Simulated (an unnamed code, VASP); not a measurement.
# ZrSe2: VASP beside the unnamed code, part 2 of 2

Aim: how closely do two programs agree when they are given the same cell, functional and k mesh? Of the first pair: The structure shown is the start of the unnamed-code relaxation below; VASP solves that cell, so the two are compared at the walk's first step.

VASP 6.6.1 and the unnamed code.

So far: Set-up; the unnamed code: relaxation, PBE with D3(BJ); VASP: single point, PBE with D3(BJ), start cell, pair 1.

**3. VASP: single point, PBE with D3(BJ), start cell, pair 1 (continued)**

Level of this step: PBE with D3(BJ); plane waves and PAW (Se, Zr_sv) (VASP).

Numbers of over 12 decimals in the logs are rounded to 6 here.

From OUTCAR (step 3):

```text
ion  position               nearest neighbor table
   1  0.333  0.667  0.000-   3 2.72   3 2.72   3 2.72
   2  0.667  0.333  0.515-   3 2.72   3 2.72   3 2.72
   3  0.000  0.000  0.257-   2 2.72   1 2.72   1 2.72   2 2.72   2 2.72   1 2.72

  LATTYP: Found a hexagonal cell.
 ALAT       =     3.8300000000
 C/A-ratio  =     1.6031331593

 Subroutine GETGRP returns: Found 12 space group operations
 (whereof  6 operations were pure point group operations)

The static configuration has the point symmetry C_3v.
 The point group associated with its full space group is D_3d.

 Found     35 irreducible k-points:

   k-points           NKPTS =     35   k-points in BZ     NKDIM =     35   number of bands    NBANDS=     18

   dimension x,y,z NGX =    28 NGY =   28 NGZ =   40
   dimension x,y,z NGXF=    56 NGYF=   56 NGZF=   80

   ENCUT  =  400.0 eV  29.40 Ry    5.42 a.u.   6.25  6.25 10.01*2*pi/ulx,y,z

   NELECT =      24.0000    total number of electrons

 k-points in reciprocal lattice and weights: Automatic mesh
   0.00000000  0.00000000  0.00000000       0.004
   0.12500000 -0.00000000  0.00000000       0.023
   0.25000000 -0.00000000  0.00000000       0.023
   0.37500000 -0.00000000  0.00000000       0.023
   0.50000000 -0.00000000  0.00000000       0.012
   0.12500000  0.12500000  0.00000000       0.023
   0.25000000  0.12500000  0.00000000       0.047
   0.37500000  0.12500000  0.00000000       0.047
   0.25000000  0.25000000  0.00000000       0.023
[...]
0.25000000  0.25000000  0.50000000       0.023
   0.37500000  0.25000000  0.50000000       0.023

 average (electrostatic) potential at core
       1 -53.4251       2 -53.4251       3 -80.3802

 E-fermi :   4.4223

 k-point     1 :       0.0000    0.0000    0.0000
  band No.  band energies     occupation
    ...
      8       1.5833      2.00000
      9       1.5833      2.00000
     10       4.1369      2.00000
     11       4.1369      2.00000
     12       4.2993      2.00000
     13       5.2404      0.00000
     14       5.2404      0.00000
     15       5.6941      0.00000
     16       8.2771      0.00000
     17       8.2771      0.00000
    ...

 k-point     2 :       0.1250   -0.0000    0.0000
  band No.  band energies     occupation
    ...
      8       1.4020      2.00000
      9       1.6567      2.00000
     10       3.0501      2.00000
     11       3.6685      2.00000
     12       4.1819      2.00000
     13       5.2797      0.00000
     14       5.7118      0.00000
     15       5.9415      0.00000
     16       7.9716      0.00000
     17       8.2670      0.00000
    ...

 k-point     3 :       0.2500   -0.0000    0.0000
  band No.  band energies     occupation
    ...
      8       1.1133      2.00000
      9       1.5430      2.00000
     10       1.7943      2.00000
     11       3.1058      2.00000
     12       3.5218      2.00000
     13       5.0299      0.00000
     14       6.2288      0.00000
     15       6.4040      0.00000
     16       8.3309      0.00000
     17       8.4771      0.00000
    ...

 Edisp (eV)   -1.13425

  Total      -1.79055    -1.79055    -0.97245     0.00000     0.00000     0.00000
  in kB     -36.77901   -36.77900   -19.97477     0.00000     0.00000     0.00000
  external pressure =      -31.18 kB  Pullay stress =        0.00 kB

  energy-cutoff  :      400.00
  volume of cell :       78.00
      direct lattice vectors                 reciprocal lattice vectors
     3.830000000  0.000000000  0.000000000     0.261096606  0.150744209  0.000000000
    -1.915000000  3.316877000  0.000000000     0.000000000  0.301488418  0.000000000
     0.000000000  0.000000000  6.140000000     0.000000000  0.000000000  0.162866450

 POSITION                                       TOTAL-FORCE (eV/Angst)
 -----------------------------------------------------------------------------------
     -0.00000      2.21125      0.00000        -0.000000     -0.000000      0.168291
      1.91500      1.10563      3.16000         0.000000      0.000000     -0.168291
      0.00000      0.00000      1.58000        -0.000000      0.000000      0.000000
 -----------------------------------------------------------------------------------
    total drift:                                0.000000     -0.000356      0.000003

  FREE ENERGIE OF THE ION-ELECTRON SYSTEM (eV)
  ---------------------------------------------------
  free  energy   TOTEN  =       -20.6969406037 eV

  energy  without entropy=      -20.6969406037  energy(sigma->0) =      -20.69694060

 total charge
# of ion       s       p       d       tot
------------------------------------------
    1        1.463   2.388   0.026   3.877
    2        1.463   2.388   0.026   3.877
    3        2.165   6.003   1.431   9.598
--------------------------------------------------
tot          5.090  10.778   1.483  17.352

[... 3 further parts left out ...]
```

The run ends at a pressure of -3.12 GPa, with forces up to 0.17 eV/Å.

**4. Differences**

Known differences besides the potentials themselves: fixed occupations in the unnamed code, narrow Gaussian smearing in VASP; the data sets hold 44 valence electrons in the unnamed code (on its default PAW (the set named soft_2) files) and 24 in VASP; the cutoff is 420 eV in the unnamed code and 400 eV in VASP. Total energies have different zeros and are not compared.

Forces (eV/Å; atoms numbered as in POSCAR):

| atom | unnamed code x, y, z | VASP x, y, z |
| --- | --- | --- |
| Se1 | 0.000, 0.000, 0.185 | 0.000, 0.000, 0.168 |
| Se2 | 0.000, 0.000, -0.185 | 0.000, 0.000, -0.168 |
| Zr3 | 0.000, 0.000, 0.000 | 0.000, 0.000, 0.000 |

The forces differ by 7.8 meV/Å r.m.s., which is 9.8 % of the r.m.s. force of 0.079 eV/Å (both taken over all components).

**5. The unnamed code: relaxation, PBE with D3(BJ)**

This run makes the geometry at which the two programs are then compared. The cell compared in this pair holds 75.94 Å³, against 78.00 Å³ for the pair before.

The structure compared here is the end of the unnamed-code relaxation.

This is the run of step 2 again, met here at its other cell.

**6. VASP: single point, PBE with D3(BJ), cell relaxed in part, pair 2**

The same cell, functional and mesh now go to VASP, with its own data sets.

Contents of INCAR:

```
SYSTEM = ZrSe2
PREC = Accurate
ENCUT = 500
EDIFF = 1E-06
NELM = 120
ISMEAR = 0
SIGMA = 0.01
LREAL = .FALSE.
ALGO = Normal
GGA = PE
IVDW = 12
NBANDS = 18
LASPH = .TRUE.
LORBIT = 11
LWAVE = .FALSE.
LCHARG = .FALSE.
ISIF = 2
GGA_COMPAT = .FALSE.
EFERMI = MIDGAP
```

Contents of POSCAR:

```
ZrSe2
1.0
    3.8300000000      0.0000000000      0.0000000000
   -1.9150000000      3.3168772965      0.0000000000
    0.0000000000      0.0000000000      5.9775313179
Se Zr
2 1
Direct
    0.3333333333      0.6666666667      0.9972197014
    0.6666666667      0.3333333333      0.5174382791
    0.0000000000      0.0000000000      0.2573289902
```

Contents of KPOINTS:

```
Automatic mesh
0
Gamma
8 8 4
0 0 0
```

Potentials, in the order of the species: Se and Zr_sv (PBE family, release 64).

Started as:

```sh
> mpirun -np 1 vasp_std
```

The log of the run:

```text
[... set-up lines as in an earlier step ...]
 entering main loop
       N       E                     dE             d eps       ncg     rms          rms(c)
DAV:   1     0.162394425682E+03    0.16239E+03   -0.11525E+04  1260   0.117E+03
DAV:   2    -0.974094939629E+01   -0.17214E+03   -0.16901E+03  1624   0.287E+02
DAV:   3    -0.209657029486E+02   -0.11225E+02   -0.11178E+02  2122   0.608E+01
DAV:   4    -0.212109583859E+02   -0.24526E+00   -0.24491E+00  1744   0.880E+00
[...]
DAV:  11    -0.195392044727E+02    0.17867E-04   -0.30905E-05  1534   0.337E-02    0.247E-02
DAV:  12    -0.195392125898E+02   -0.81171E-05   -0.20240E-05  1410   0.282E-02    0.816E-03
DAV:  13    -0.195392133739E+02   -0.78415E-06   -0.12731E-06  1326   0.665E-03
   1 F= -.20706898E+02 E0= -.20706898E+02  d E =-.192174E-22
```

Parts of OUTCAR (step 6):

```text
 Edisp (eV)   -1.16768

  Total      -1.35389    -1.35389     0.03810     0.00000     0.00000     0.00000
  in kB     -28.56554   -28.56554     0.80390     0.00000     0.00000     0.00000
  external pressure =      -18.78 kB  Pullay stress =        0.00 kB

 POSITION                                       TOTAL-FORCE (eV/Angst)
 -----------------------------------------------------------------------------------
     -0.00000      2.21125      5.96091         0.000000      0.000000     -0.017038
      1.91500      1.10563      3.09300        -0.000000     -0.000000      0.017038
      0.00000      0.00000      1.53819        -0.000000      0.000000      0.000000
 -----------------------------------------------------------------------------------
    total drift:                               -0.000000      0.000000     -0.000002

  FREE ENERGIE OF THE ION-ELECTRON SYSTEM (eV)
  ---------------------------------------------------
  free  energy   TOTEN  =       -20.7068976966 eV

  energy  without entropy=      -20.7068976966  energy(sigma->0) =      -20.70689770

[... 1 part as in an earlier step ...]

[... 2 further parts left out ...]
[key lines of the parts left out:]
E-fermi :   4.7844
```

The run ends at a pressure of -1.88 GPa, with forces up to 0.017 eV/Å.

**7. Comparison**

What differs besides the data sets and the points named for the pairs above, as far as they apply: the data sets hold 44 valence electrons in the unnamed code (on its default PAW (the set named soft_2) files) and 24 in VASP; the cutoff is 420 eV in the unnamed code and 500 eV in VASP; the unnamed code's pressure holds a Pulay correction, VASP's none. Total energies have different zeros and are not compared.

Both answers:

| quantity | unnamed code | VASP | difference |
| --- | --- | --- | --- |
| pressure (GPa) | -1.98 | -1.88 | -0.10 |
| gap on the k mesh (eV) | 0.135 | 0.131 | +0.004 |

The largest component of a force difference here is 16 meV/Å. A gap on the mesh is an upper bound, since the band edges may lie between its points.

**8. Summary of results**

| Quantity | Value |
| --- | --- |
| r.m.s. force difference (single point, PBE with D3(BJ), start cell, pair 1) | 7.8 meV/Å |
| difference in gap on the k mesh (single point, PBE with D3(BJ), cell relaxed in part, pair 2) | 0.0035 eV |
| r.m.s. force difference (single point, PBE with D3(BJ), cell relaxed in part, pair 2) | 7.7 meV/Å |

The r.m.s. force difference is 7.8 meV/Å (single point, PBE with D3(BJ), start cell, pair 1), within the 12 meV/Å picked in this series as the mark of a large difference. The data sets hold unlike numbers of valence electrons (44 in the unnamed code and 24 in VASP), so part of the differences may come from the potentials. How closely two codes agree says nothing of how well the functional describes the real material.

[Lines on the potential files, build, host, timing and source positions are cut from VASP's logs without a mark.]

[Logs are printed without paths, hosts, clocks, repeated set-up lines and the standing remarks that a program may print on its own settings, such as how far it seeks lower states.]

[Hosts, paths, dates, database ids (printed as entryN), source tags and the programs' standing remarks are cut or masked in the printed files.]

[VASP runs that did not converge can be left out without a line of their own.]
